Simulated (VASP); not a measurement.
# LaAs (zincblende type) (F-43m) in VASP: further runs

Runs on LaAs (zincblende type). Level: PBE. Tasks: single point.

Everything below comes from runs of VASP 6.6.1. Logs are shortened: lines on timing, memory, paths and dates and some standing lists are left out, and cuts for length are marked.

## (1) The cell of the first run

The structure is cubic, space group F-43m (No. 216). Conventional cell: a = 6.691 Å, b = 6.691 Å, c = 6.691 Å, α = 90.00°, β = 90.00°, γ = 90.00°. La (site symmetry -43m) has 4 As at 2.90 Å within 3.8 Å. As (site symmetry -43m) has 4 La at 2.90 Å within 3.8 Å.

## (2) Single point, PBE (37.44 Å³/atom)

The input, INCAR:

```
ALGO = Normal ; EDIFF = 1E-6
ENCUT = 500 ; GGA = PE
GGA_COMPAT = F ; ISIF = 2
ISMEAR = -1 ; LASPH = T
LCHARG = T ; LELF = T
LMAXMIX = 6 ; LREAL = F
LVHAR = T ; LWAVE = F
NBANDS = 15 ; NELM = 200
PREC = Accurate ; SIGMA = 0.03
```

The input, KPOINTS:

```
k-points
0
Gamma
  10 10 10
```

The input, POSCAR:

```
LaAs
1.0
    0.0000000000      3.3453587103      3.3453587103
    3.3453587103      0.0000000000      3.3453587103
    3.3453587103      3.3453587103      0.0000000000
La As
1 1
Direct
    0.0000000000      0.0000000000      0.0000000000
    0.2500000000      0.2500000000      0.2500000000
```

Potentials or basis: VASP PAW PBE potentials, release 64 (La, As).

The run is started by

```bash
$ cat potpaw_PBE.64/La/POTCAR potpaw_PBE.64/As/POTCAR > POTCAR
$ mpirun -np 1 vasp_std > vasp.out
```

OUTCAR:

```text
EDIFF = 1E-6
   ENCUT = 500
   GGA = PE
   ISIF = 2
   ISMEAR = -1
   LASPH = T
   LREAL = F
   NELM = 200
   PREC = Accurate

 ion  position               nearest neighbor table
   1  0.000  0.000  0.000-   2 2.90   2 2.90   2 2.90   2 2.90
   2  0.250  0.250  0.250-   1 2.90   1 2.90   1 2.90   1 2.90

  LATTYP: Found a face centered cubic cell.
 ALAT       =     6.6907174206

  Lattice vectors:

 A1 = (   0.0000000000,   3.3453587103,   3.3453587103)
 A2 = (   3.3453587103,   0.0000000000,   3.3453587103)
 A3 = (   3.3453587103,   3.3453587103,   0.0000000000)

Analysis of symmetry for initial positions (statically):
=====================================================================
 Subroutine PRICEL returns:
 Original cell was already a primitive cell.

 Routine SETGRP: Setting up the symmetry group for a
 face centered cubic supercell.

 Subroutine GETGRP returns: Found 24 space group operations
 (whereof 24 operations were pure point group operations)
 out of a pool of 48 trial point group operations.

The static configuration has the point symmetry T_d .

Analysis of symmetry for dynamics (positions and initial velocities):
=====================================================================
 Subroutine PRICEL returns:
 Original cell was already a primitive cell.

 Routine SETGRP: Setting up the symmetry group for a
 face centered cubic supercell.

 Subroutine GETGRP returns: Found 24 space group operations
 (whereof 24 operations were pure point group operations)
 out of a pool of 48 trial point group operations.

The dynamic configuration has the point symmetry T_d .

 Subroutine INISYM returns: Found 24 space group operations
 (whereof 24 operations are pure point group operations),
 and found     1 'primitive' translations

----------------------------------------------------------------------------------------

                                     Primitive cell

  volume of cell :      74.8787

  direct lattice vectors                    reciprocal lattice vectors
     0.000000000  3.345358710  3.345358710    -0.149460803  0.149460803  0.149460803
     3.345358710  0.000000000  3.345358710     0.149460803 -0.149460803  0.149460803
     3.345358710  3.345358710  0.000000000     0.149460803  0.149460803 -0.149460803

  length of vectors
     4.731051659  4.731051659  4.731051659     0.258873705  0.258873705  0.258873705

  position of ions in fractional coordinates (direct lattice)
     0.000000000  0.000000000  0.000000000
     0.250000000  0.250000000  0.250000000

  ion indices of the primitive-cell ions
   primitive index   ion index
                 1           1
                 2           2

----------------------------------------------------------------------------------------

 KPOINTS: k-points

Automatic generation of k-mesh.
 Grid dimensions read from file:
 generate k-points for:   10   10   10

 Generating k-lattice:

  Cartesian coordinates                     Fractional coordinates (reciprocal lattice)
    -0.014946080  0.014946080  0.014946080     0.100000000  0.000000000  0.000000000
     0.014946080 -0.014946080  0.014946080     0.000000000  0.100000000  0.000000000
     0.014946080  0.014946080 -0.014946080     0.000000000  0.000000000  0.100000000

  Length of vectors
     0.025887370  0.025887370  0.025887370

  Shift w.r.t. Gamma in fractional coordinates (k-lattice)
     0.000000000  0.000000000  0.000000000

 Subroutine IBZKPT returns following result:
 ===========================================

 Found     47 irreducible k-points:

 Following reciprocal coordinates:
            Coordinates               Weight
  0.000000  0.000000  0.000000      1.000000
  0.100000  0.000000  0.000000      8.000000
  0.200000  0.000000  0.000000      8.000000
  0.300000  0.000000  0.000000      8.000000
  0.400000  0.000000  0.000000      8.000000
  0.500000  0.000000  0.000000      4.000000
[... 16 lines left out ...]
  0.300000  0.300000  0.000000      6.000000
  0.400000  0.300000  0.000000     24.000000
 [... further k-points ...]
   k-points           NKPTS =     47   k-points in BZ     NKDIM =     47   number of bands    NBANDS=     15
   number of dos      NEDOS =    301   number of ions     NIONS =      2
   total plane-waves  NPLWV =  46656
   dimension x,y,z NGX =    36 NGY =   36 NGZ =   36
   dimension x,y,z NGXF=    72 NGYF=   72 NGZF=   72
   ions per type =               1   1
   NGX,Y,Z   is equivalent  to a cutoff of  12.65, 12.65, 12.65 a.u.
   NGXF,Y,Z  is equivalent  to a cutoff of  25.30, 25.30, 25.30 a.u.
 SYSTEM =  unknown system
   PREC   = accura    normal or accurate (medium, high low for compatibility)
   ISTART =      0    job   : 0-new  1-cont  2-samecut
   ICHARG =      2    charge: 1-file 2-atom 10-const
   ISPIN  =      1    spin polarized calculation?
   LNONCOLLINEAR =      F non collinear calculations
   LSORBIT =      F    spin-orbit coupling
   LASPH  =      T    aspherical Exc in radial PAW
   ENCUT  =  500.0 eV  36.75 Ry    6.06 a.u.   8.63  8.63  8.63*2*pi/ulx,y,z
   NELM   =    200;   NELMIN=  2; NELMDL= -5     # of ELM steps
   EDIFF  = 0.1E-05   stopping-criterion for ELM
   LREAL  =      F    real-space projection
   EDIFFG = 0.1E-04   stopping-criterion for IOM
   NSW    =      0    number of steps for IOM
   IBRION =     -1    ionic relax: 0-MD 1-quasi-New 2-CG
   NFREE  =      0    steps in history (QN), initial steepest desc. (CG)
   ISIF   =      2    stress and relaxation
   ISYM   =      2    0-nonsym 1-usesym 2-fastsym
   POTIM  = 0.5000    time-step for ionic-motion
   TEBEG  =    0.0;   TEEND  =   0.0 temperature during run
   PSTRESS=    0.0 pullay stress
   NELECT =      16.0000    total number of electrons
   NUPDOWN=      -1.0000    fix difference up-down
   EMIN   =  10.00;   EMAX   =-10.00  energy-range for DOS
   EFERMI =   0.00;   METHOD = LEGACY
   ISMEAR =    -1;   SIGMA  =   0.03  broadening in eV -4-tet -1-fermi 0-gaus
   EFERMI_NEDOS =   21; number of points for ismear=-14 and -15
   IALGO  =     38    algorithm
   IMIX   =      4    mixing-type and parameters
     AMIX     =   0.40;   BMIX     =  1.00
     AMIX_MAG =   1.60;   BMIX_MAG =  1.00
  volume/ion in A,a.u.               =      37.44       252.65
  Fermi-wavevector in a.u.,A,eV,Ry     =   0.978728  1.849528 13.033144  0.957909
  Thomas-Fermi vector in A             =   2.109526
   LORBIT       =      0    0 simple, 1 ext, 2 COOP (PROOUT), +10 PAW based schemes
   GGA     = PE    functional components
   LHFCALC =     F    Hartree Fock is set to
   AEXX    =    0.0000 exact exchange contribution
   IVDW    =     0    specifies the selected vdW correction
   LEPSILON=     F    determine dielectric tensor
   LRPA    =     F    only Hartree local field effects (RPA)
 non-spin polarized calculation
  energy-cutoff  :      500.00
  volume of cell :       74.88
 maximum number of plane-waves:      1917
   NGX = 17   NGY = 17   NGZ = 17

 number of electron      16.0000001 magnetization

 Free energy of the ion-electron system (eV)
  ---------------------------------------------------
  ext. energy  EPLUGINS =         0.00000000
  ---------------------------------------------------
  free energy    TOTEN  =       -11.69893747 eV

  energy without entropy =      -11.69893747  energy(sigma->0) =      -11.69893747

 E-fermi :   4.2461     XC(G=0):  -8.2887

 val. band max:        3.5903010319   @ k =  -0.3000   0.5000   0.2000
 cond. band min:       4.9970499332   @ k =  -0.3000   0.5000   0.2000
 fundamental gap:      1.4067489013
 Fermi energy:         4.2460662214

 k-point     1 :       0.0000    0.0000    0.0000
  band No.  band energies     occupation
      1     -28.3971      2.00000
      2     -12.0847      2.00000
      3     -12.0847      2.00000
      4     -12.0847      2.00000
      5      -5.5182      2.00000
      6       2.3234      2.00000
      7       2.3234      2.00000
      8       2.3234      2.00000
      9       5.1839      0.00000
     10       6.3373      0.00000
     11       6.3373      0.00000
     12       6.3373      0.00000
     13       6.5099      0.00000
     14       6.5099      0.00000
     15       6.5099      0.00000

 k-point     2 :       0.1000    0.0000    0.0000
  band No.  band energies     occupation
      1     -28.3957      2.00000
      2     -12.1172      2.00000
      3     -12.0883      2.00000
      4     -12.0883      2.00000
      5      -5.4599      2.00000
      6       2.2373      2.00000
      7       2.3678      2.00000
      8       2.3678      2.00000
      9       5.3898      0.00000
     10       6.2709      0.00000
     11       6.2709      0.00000
     12       6.3284      0.00000
     13       6.4625      0.00000
     14       6.4625      0.00000
     15       6.5105      0.00000

 k-point     3 :       0.2000    0.0000    0.0000
  band No.  band energies     occupation
      1     -28.3920      2.00000
      2     -12.1999      2.00000
      3     -12.0975      2.00000
      4     -12.0975      2.00000
      5      -5.3128      2.00000
      6       2.1175      2.00000
      7       2.4796      2.00000
      8       2.4796      2.00000
      9       5.7533      0.00000
     10       6.1551      0.00000
     11       6.1551      0.00000
     12       6.3110      0.00000
     13       6.4507      0.00000
     14       6.4507      0.00000
     15       6.5122      0.00000
[... 343 lines left out ...]
 k-point    23 :       0.3000    0.3000    0.0000
  band No.  band energies     occupation
      1     -28.3843      2.00000
      2     -12.3122      2.00000
      3     -12.1441      2.00000
      4     -12.1441      2.00000
      5      -5.0139      2.00000
      6       1.6852      2.00000
      7       3.0259      2.00000
      8       3.0259      2.00000
      9       5.1663      0.00000
     10       6.1618      0.00000
     11       6.3041      0.00000
     12       6.3959      0.00000
     13       6.3959      0.00000
     14       6.5238      0.00000
     15       6.5569      0.00000

 k-point    24 :       0.4000    0.3000    0.0000
  band No.  band energies     occupation
      1     -28.3814      2.00000
      2     -12.3582      2.00000
      3     -12.1625      2.00000
      4     -12.1545      2.00000
      5      -4.9095      2.00000
      6       1.7077      2.00000
      7       3.1601      2.00000
      8       3.1909      2.00000
      9       5.1535      0.00000
     10       6.1791      0.00000
     11       6.2849      0.00000
     12       6.3831      0.00000
     13       6.3996      0.00000
     14       6.5134      0.00000
     15       6.5754      0.00000

 [... further k-points ...]

------------------------ aborting loop because EDIFF is reached ----------------------------------------

  FORCE on cell =-STRESS in cart. coord.  units (eV):
  Direction    XX          YY          ZZ          XY          YZ          ZX
  --------------------------------------------------------------------------------------
  -------------------------------------------------------------------------------------
  Total        1.1317991      1.1317991      1.1317991     -0.0000000      0.0000000      0.0000000
  in kB       24.2170837     24.2170837     24.2170837     -0.0000000      0.0000000      0.0000000
  external PRESSURE =      24.2170837 kB  Pullay stress =       0.0000000 kB

 VOLUME and BASIS-vectors are now :
 -----------------------------------------------------------------------------
  energy-cutoff  :      500.00
  volume of cell :       74.88
      direct lattice vectors                 reciprocal lattice vectors
     0.000000000  3.345358710  3.345358710    -0.149460803  0.149460803  0.149460803
     3.345358710  0.000000000  3.345358710     0.149460803 -0.149460803  0.149460803
     3.345358710  3.345358710  0.000000000     0.149460803  0.149460803 -0.149460803

 POSITION                                       TOTAL-FORCE (eV/Angst)
 -----------------------------------------------------------------------------------
      0.00000      0.00000      0.00000        -0.000000     -0.000000     -0.000000
      1.67268      1.67268      1.67268         0.000000      0.000000      0.000000
 -----------------------------------------------------------------------------------
    total drift:                                0.000000      0.000000      0.000000

  FREE ENERGIE OF THE ION-ELECTRON SYSTEM (eV)
  ---------------------------------------------------
  free  energy   TOTEN  =       -11.6989374732 eV

  energy  without entropy=      -11.6989374732  energy(sigma->0) =      -11.69893747
```

Wall time 59 s (1 thread of Intel Xeon (Emerald Rapids), shared host); peak memory 0.25 GiB.

What came out:

```yaml
Free_energy: -11.6989 eV
Pressure: 2.4 GPa
Band_gap_on_the_k_mesh: 1.41 eV
```

Caveat: spin-orbit coupling is left out, which moves the levels of the heavy elements. A k mesh can miss the band edges.

## (3) Single point, PBE (41.38 Å³/atom)

This run uses another cell than the first one, of 41.38 Å³/atom.

The input, INCAR:

```
SYSTEM = LaAs
PREC = Accurate ; ENCUT = 500
EDIFF = 1E-6 ; ISMEAR = -1
SIGMA = 0.03 ; LREAL = .FALSE.
LASPH = .TRUE. ; NELM = 200
ALGO = Normal ; ISIF = 2
LWAVE = .FALSE. ; LCHARG = .FALSE.
GGA = PE ; NBANDS = 15
GGA_COMPAT = .FALSE. ; LMAXMIX = 6
```

The input, KPOINTS:

```
Automatic mesh
0
G
  10 10 10
  0 0 0
```

The input, POSCAR:

```
LaAs
1.0
    0.0000000000      3.4588462456      3.4588462456
    3.4588462456      0.0000000000      3.4588462456
    3.4588462456      3.4588462456      0.0000000000
La As
1 1
Direct
    0.0000000000      0.0000000000      0.0000000000
    0.2500000000      0.2500000000      0.2500000000
```

Potentials or basis: VASP PAW PBE potentials, release 64 (La, As).

The run is started by

```bash
$ cat potpaw_PBE.64/La/POTCAR potpaw_PBE.64/As/POTCAR > POTCAR
$ mpirun -np 1 vasp_std > vasp.out
```

Run time: 39 s. Hardware: 1 thread of Intel Xeon (Emerald Rapids), shared host; peak memory 0.25 GiB.

The run converged. Its results:

* Free energy: -11.7058 eV
* Pressure: -1.8 GPa
* Band gap on the k mesh: 1.48 eV

Levels at points of the mesh, in eV from the valence-band top:
```csv
k point,band 6,band 7,band 8,band 9,band 10,band 11
"(0.00, 0.00, 0.00)",-1.04,-1.04,-1.04,1.53,2.48,2.48
"(0.50, 0.00, 0.00)",-1.12,-0.70,-0.70,2.22,2.37,2.38
"(0.50, 0.50, 0.00)",-1.72,-0.02,-0.02,1.54,2.34,2.43
```

Caveat: spin-orbit coupling is left out, which moves the levels of the heavy elements.
